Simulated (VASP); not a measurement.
A convergence study with VASP on Li₂O (antifluorite): one setting is varied, all else stays as given below, so the limit is that of these other settings.

```xyz
3
Lattice="0.0000 2.3100 2.3100 2.3100 0.0000 2.3100 2.3100 2.3100 0.0000" Properties=species:S:1:pos:R:3 pbc="T T T"
Li     1.1550     1.1550     1.1550
Li     3.4650     3.4650     3.4650
O      0.0000     0.0000     0.0000
```

The numbers are results of PBE GGA, VASP's PBE PAW potentials (set 64) (plane waves; VASP), not measurements. The tightest run used: 700 eV cut-off, 17×17×17 Γ-centred mesh, tetrahedra with Blöchl corrections, potentials Li_sv O.

Gaps are read on the run's mesh, which can miss a band edge.

Problem. The settings run are 3×3×3 mesh; 4×4×4 mesh; 5×5×5 mesh; 6×6×6 mesh; 7×7×7 mesh; 8×8×8 mesh; 9×9×9 mesh; 10×10×10 mesh; 11×11×11 mesh; 12×12×12 mesh; 13×13×13 mesh; 14×14×14 mesh; 15×15×15 mesh; 16×16×16 mesh; 17×17×17 mesh. From which on does the energy per atom stay within 0.001 eV/atom of the tightest run?

Solution. From 4×4×4 mesh on: it is off by 0.0009 there and by no more than 0.001 in any finer run, while 3×3×3 mesh is off by 0.0081.
| setting | E (eV/atom) | pressure (GPa) | gap on the mesh (eV) | irreducible k-points | difference judged (eV/atom) |
|---|---|---|---|---|---|
| 3×3×3 mesh | -4.7769 | -0.07 | 5.256 | 4 | 0.0081 |
| 4×4×4 mesh | -4.7841 | -0.15 | 4.974 | 8 | 0.0009 |
| 5×5×5 mesh | -4.7849 | -0.16 | 5.271 | 10 | 0.0001 |
| 6×6×6 mesh | -4.7851 | -0.16 | 4.977 | 16 | 0.0000 |
| 7×7×7 mesh | -4.7850 | -0.17 | 5.141 | 20 | 0.0000 |
| 8×8×8 mesh | -4.7851 | -0.17 | 4.977 | 29 | 0.0000 |
| 9×9×9 mesh | -4.7851 | -0.17 | 5.078 | 35 | 0.0000 |
| 10×10×10 mesh | -4.7850 | -0.17 | 4.977 | 47 | 0.0000 |
| 11×11×11 mesh | -4.7851 | -0.17 | 5.045 | 56 | 0.0000 |
| 12×12×12 mesh | -4.7851 | -0.17 | 4.977 | 72 | 0.0000 |
| 13×13×13 mesh | -4.7851 | -0.17 | 5.026 | 84 | 0.0000 |
| 14×14×14 mesh | -4.7850 | -0.17 | 4.977 | 104 | 0.0000 |
| 15×15×15 mesh | -4.7850 | -0.17 | 5.014 | 120 | 0.0000 |
| 16×16×16 mesh | -4.7851 | -0.17 | 4.977 | 145 | 0.0000 |
| 17×17×17 mesh | -4.7850 | -0.17 | 5.006 | 165 | 0.0000 |

The compound is Li2O in the antifluorite structure. The cell was not relaxed at this level.
